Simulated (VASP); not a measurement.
# Tc3Ir (Pm-3m) in VASP: notebook

Tc3Ir is run at these levels: PBEsol; tasks: single point, relaxation of volume and atoms at fixed shape.

Program: VASP 6.6.1. These are calculated values, not measurements. Logs are shortened: lines on timing, memory, paths and dates and some standing lists are left out, and cuts for length are marked.

## 1. The cell of the first run

The structure is cubic, space group Pm-3m (No. 221). The conventional cell has a = 3.826 Å, b = 3.826 Å, c = 3.826 Å, α = 90.00°, β = 90.00°, γ = 90.00°. Ir (site symmetry m-3m) has 12 Tc at 2.71 Å within 3.6 Å. Tc (site symmetry 4/mmm) has 4 Ir at 2.71 Å and 8 Tc at 2.71 Å within 3.6 Å.

## 2. Single point, PBEsol

Input file INCAR:

```
  PREC = Accurate
  ENCUT = 520
  EDIFF = 1E-6
  ISMEAR = -1
  SIGMA = 0.05
  LREAL = F
  LASPH = T
  NELM = 60
  ALGO = Normal
  ISIF = 2
  LWAVE = F
  LCHARG = F
  GGA = PS
  NBANDS = 32
```

Input file KPOINTS:

```
Automatic mesh
0
Gamma
  5 5 5
```

Input file POSCAR:

```
Tc3Ir
1.0
    3.8261795703      0.0000000000      0.0000000000
    0.0000000000      3.8261795703      0.0000000000
    0.0000000000      0.0000000000      3.8261795703
Ir Tc
1 3
Direct
    0.0000000000      0.0000000000      0.0000000000
    0.0000000000      0.5000000000      0.5000000000
    0.5000000000      0.0000000000      0.5000000000
    0.5000000000      0.5000000000      0.0000000000
```

Potentials or basis: VASP PAW PBE potentials, release 64 (Ir, Tc_pv).

Command:

```sh
$ cat potpaw_PBE.64/Ir/POTCAR potpaw_PBE.64/Tc_pv/POTCAR > POTCAR
$ mpirun -np 1 vasp_std > vasp.out
```

OUTCAR:

```text
PREC = Accurate
   ENCUT = 520
   EDIFF = 1E-6
   ISMEAR = -1
   LREAL = F
   LASPH = T
   NELM = 60
   ISIF = 2
   GGA = PS

 ion  position               nearest neighbor table
   1  0.000  0.000  0.000-   2 2.71   3 2.71   4 2.71   2 2.71   3 2.71   2 2.71   4 2.71   2 2.71
                             3 2.71   4 2.71   3 2.71   4 2.71
   2  0.000  0.500  0.500-   1 2.71   3 2.71   4 2.71   1 2.71   4 2.71   1 2.71   3 2.71   1 2.71
                             3 2.71   4 2.71   4 2.71   3 2.71
   3  0.500  0.000  0.500-   1 2.71   2 2.71   4 2.71   1 2.71   4 2.71   2 2.71   4 2.71   4 2.71
                             1 2.71   2 2.71   1 2.71   2 2.71
   4  0.500  0.500  0.000-   1 2.71   2 2.71   3 2.71   2 2.71   3 2.71   1 2.71   3 2.71   3 2.71
                             1 2.71   2 2.71   2 2.71   1 2.71

  LATTYP: Found a simple cubic cell.
 ALAT       =     3.8261795703

  Lattice vectors:

 A1 = (   3.8261795703,   0.0000000000,   0.0000000000)
 A2 = (   0.0000000000,   3.8261795703,   0.0000000000)
 A3 = (   0.0000000000,   0.0000000000,   3.8261795703)

Analysis of symmetry for initial positions (statically):
=====================================================================
 Subroutine PRICEL returns:
 Original cell was already a primitive cell.

 Routine SETGRP: Setting up the symmetry group for a
 simple cubic supercell.

 Subroutine GETGRP returns: Found 48 space group operations
 (whereof 48 operations were pure point group operations)
 out of a pool of 48 trial point group operations.

The static configuration has the point symmetry O_h .

Analysis of symmetry for dynamics (positions and initial velocities):
=====================================================================
 Subroutine PRICEL returns:
 Original cell was already a primitive cell.

 Routine SETGRP: Setting up the symmetry group for a
 simple cubic supercell.

 Subroutine GETGRP returns: Found 48 space group operations
 (whereof 48 operations were pure point group operations)
 out of a pool of 48 trial point group operations.

The dynamic configuration has the point symmetry O_h .

 Subroutine INISYM returns: Found 48 space group operations
 (whereof 48 operations are pure point group operations),
 and found     1 'primitive' translations

----------------------------------------------------------------------------------------

                                     Primitive cell
[... 78 lines left out ...]
   ENCUT  =  520.0 eV  38.22 Ry    6.18 a.u.   7.11  7.11  7.11*2*pi/ulx,y,z
   NELM   =     60;   NELMIN=  2; NELMDL= -5     # of ELM steps
   EDIFF  = 0.1E-05   stopping-criterion for ELM
   LREAL  =      F    real-space projection
   EDIFFG = 0.1E-04   stopping-criterion for IOM
   NSW    =      0    number of steps for IOM
   IBRION =     -1    ionic relax: 0-MD 1-quasi-New 2-CG
   NFREE  =      0    steps in history (QN), initial steepest desc. (CG)
   ISIF   =      2    stress and relaxation
   ISYM   =      2    0-nonsym 1-usesym 2-fastsym
   POTIM  = 0.5000    time-step for ionic-motion
   TEBEG  =    0.0;   TEEND  =   0.0 temperature during run
   PSTRESS=    0.0 pullay stress
   NELECT =      48.0000    total number of electrons
   NUPDOWN=      -1.0000    fix difference up-down
   EMIN   =  10.00;   EMAX   =-10.00  energy-range for DOS
   EFERMI =   0.00;   METHOD = LEGACY
   ISMEAR =    -1;   SIGMA  =   0.05  broadening in eV -4-tet -1-fermi 0-gaus
   EFERMI_NEDOS =   21; number of points for ismear=-14 and -15
   IALGO  =     38    algorithm
   IMIX   =      4    mixing-type and parameters
     AMIX     =   0.40;   BMIX     =  1.00
     AMIX_MAG =   1.60;   BMIX_MAG =  1.00
  volume/ion in A,a.u.               =      14.00        94.50
  Fermi-wavevector in a.u.,A,eV,Ry     =   1.554974  2.938475 32.898142  2.417945
  Thomas-Fermi vector in A             =   2.658983
   LORBIT       =      0    0 simple, 1 ext, 2 COOP (PROOUT), +10 PAW based schemes
   GGA     = PS    functional components
   LHFCALC =     F    Hartree Fock is set to
   AEXX    =    0.0000 exact exchange contribution
   IVDW    =     0    specifies the selected vdW correction
   LEPSILON=     F    determine dielectric tensor
   LRPA    =     F    only Hartree local field effects (RPA)
 non-spin polarized calculation
  energy-cutoff  :      520.00
  volume of cell :       56.01
 maximum number of plane-waves:      1522
   NGX = 15   NGY = 15   NGZ = 15

 number of electron      47.9999989 magnetization

 Free energy of the ion-electron system (eV)
  ---------------------------------------------------
  ext. energy  EPLUGINS =         0.00000000
  ---------------------------------------------------
  free energy    TOTEN  =       -44.09826546 eV

  energy without entropy =      -44.05805619  energy(sigma->0) =      -44.07816083

 E-fermi :  12.3174     XC(G=0): -14.1008

 val. band max:       12.2669173569   @ k =   0.4000   0.2000   0.2000
 cond. band min:      12.3787715323   @ k =   0.4000   0.2000   0.0000
 fundamental gap:      0.1118541753
 Fermi energy:        12.3173750073

 k-point     1 :       0.0000    0.0000    0.0000
  band No.  band energies     occupation
      1     -27.1181      2.00000
      2     -27.1181      2.00000
      3     -27.1181      2.00000
      4     -26.5528      2.00000
      5     -26.5528      2.00000
      6     -26.5528      2.00000
[... 339 lines left out ...]
     31      16.1793      0.00000
     32      16.2140      0.00000

------------------------ aborting loop because EDIFF is reached ----------------------------------------

  FORCE on cell =-STRESS in cart. coord.  units (eV):
  Direction    XX          YY          ZZ          XY          YZ          ZX
  --------------------------------------------------------------------------------------
  -------------------------------------------------------------------------------------
  Total       -0.1765345     -0.1765345     -0.1765345      0.0000000     -0.0000000      0.0000000
  in kB       -5.0494517     -5.0494517     -5.0494517      0.0000000     -0.0000000      0.0000000
  external PRESSURE =      -5.0494517 kB  Pullay stress =       0.0000000 kB

 VOLUME and BASIS-vectors are now :
 -----------------------------------------------------------------------------
  energy-cutoff  :      520.00
  volume of cell :       56.01
      direct lattice vectors                 reciprocal lattice vectors
     3.826179570  0.000000000  0.000000000     0.261357310  0.000000000  0.000000000
     0.000000000  3.826179570  0.000000000     0.000000000  0.261357310  0.000000000
     0.000000000  0.000000000  3.826179570     0.000000000  0.000000000  0.261357310

 POSITION                                       TOTAL-FORCE (eV/Angst)
 -----------------------------------------------------------------------------------
      0.00000      0.00000      0.00000         0.000000      0.000000      0.000000
      0.00000      1.91309      1.91309         0.000000      0.000000      0.000000
      1.91309      0.00000      1.91309         0.000000      0.000000      0.000000
      1.91309      1.91309      0.00000         0.000000      0.000000      0.000000
 -----------------------------------------------------------------------------------
    total drift:                                0.000000      0.000000      0.000000

  FREE ENERGIE OF THE ION-ELECTRON SYSTEM (eV)
  ---------------------------------------------------
  free  energy   TOTEN  =       -44.0982654592 eV

  energy  without entropy=      -44.0580561922  energy(sigma->0) =      -44.07816083
```

stdout:

```text
POSCAR found type information on POSCAR IrTc
 POSCAR found :  2 types and       4 ions
 scaLAPACK will be used
 -----------------------------------------------------------------------------
|                                                                             |
|                                                                             |
|     You enforced a specific xc type in the INCAR file but a different       |
|     I HOPE YOU KNOW WHAT YOU ARE DOING!                                     |
|                                                                             |
 -----------------------------------------------------------------------------

 LDA part: xc-table for (Slater+PW92), standard interpolation
 POSCAR, INCAR and KPOINTS ok, starting setup
 FFT: planning ... GRIDC
 FFT: planning ... GRID_SOFT
 FFT: planning ... GRID
 WAVECAR not read
 entering main loop
```

Run time: 19 s. Hardware: 1 thread of Intel Xeon Platinum 8559C (Emerald Rapids), shared host; peak memory 0.16 GiB.

Results:

| Property | Result |
| --- | --- |
| Free energy | -44.0983 eV |
| Pressure | -0.5 GPa |
| Band gap on the k mesh | zero (bands 24 and 25 overlap by 3.80 eV) |

Caveat: the PAW data sets were made with another functional, which shifts forces and pressure a little; spin-orbit coupling is left out, which moves the levels of the heavy elements.

## 3. Relaxation of volume and atoms at fixed shape, PBEsol

This run uses another cell than the first one, of 14.21 Å³/atom.

Input file INCAR:

```
SYSTEM = Tc3Ir
  ALGO = Normal
  EDIFF = 1E-6
  EDIFFG = -0.02
  ENCUT = 600
  GGA = PS
  IBRION = 2
  ISIF = 8
  ISMEAR = -1
  LASPH = .True.
  LCHARG = .False.
  LREAL = .False.
  LWAVE = .False.
  NELM = 80
  NSW = 60
  PREC = Accurate
  SIGMA = 0.05
```

Input file KPOINTS:

```
k-points
0
Gamma
  5 5 5
  0 0 0
```

Input file POSCAR:

```
Tc3Ir
1.0
    3.8450000000      0.0000000000      0.0000000000
    0.0000000000      3.8450000000      0.0000000000
    0.0000000000      0.0000000000      3.8450000000
Ir Tc
1 3
Direct
    0.0000000000      0.0000000000      0.0000000000
    0.0000000000      0.5000000000      0.5000000000
    0.5000000000      0.0000000000      0.5000000000
    0.5000000000      0.5000000000      0.0000000000
```

Potentials or basis: VASP PAW PBE potentials, release 64 (Ir, Tc_pv).

Command:

```sh
$ cat potpaw_PBE.64/Ir/POTCAR potpaw_PBE.64/Tc_pv/POTCAR > POTCAR
$ mpirun -np 1 vasp_std > vasp.out
```

Wall time 47 s (1 thread of Intel Xeon Platinum 8559C (Emerald Rapids), shared host); peak memory 0.19 GiB.

It converged, with:

| Property | Result |
| --- | --- |
| Free energy | -44.1000 eV |
| Relaxed volume | 13.99 Å³/atom |
| Relaxed cell | a = 3.825 Å, b = 3.825 Å, c = 3.825 Å, α = 90.00°, β = 90.00°, γ = 90.00° |
| Space group after relaxing (to 0.1 Å) | Pm-3m (No. 221) |
| Energy gained by relaxing | 3.7 meV/atom |
| Ionic steps | 3 |
| Pressure after relaxing | -0.1 GPa |
| Band gap on the k mesh | zero (bands 24 and 25 overlap by 3.80 eV) |

The path:
| step | energy change (eV) | largest force (eV/Å) | pressure (GPa) | volume (Å³) |
| --- | --- | --- | --- | --- |
| 1 | 0.0000 | 0.0000 | -5.29 | 56.84 |
| 2 | 0.1647 | 0.0000 | 20.93 | 53.07 |
| 3 | -0.0149 | 0.0000 | -0.12 | 55.98 |

Final structure:
```
Ir Tc
1.0
     3.82539    0.00000    0.00000
     0.00000    3.82539    0.00000
     0.00000    0.00000    3.82539
Ir Tc
1 3
Cartesian
  0.0000 0.0000 0.0000
  0.0000 1.9127 1.9127
  1.9127 0.0000 1.9127
  1.9127 1.9127 0.0000
```

Levels at points of the mesh, in eV from the Fermi level:
```csv
k point,band 20,band 21,band 22,band 23,band 24,band 25,band 26,band 27
"(0.00, 0.00, 0.00)",0.34,0.34,2.42,2.42,2.84,2.84,2.84,2.86
```

Caveat: the PAW data sets were made with another functional, which shifts forces and pressure a little; spin-orbit coupling is left out, which moves the levels of the heavy elements.
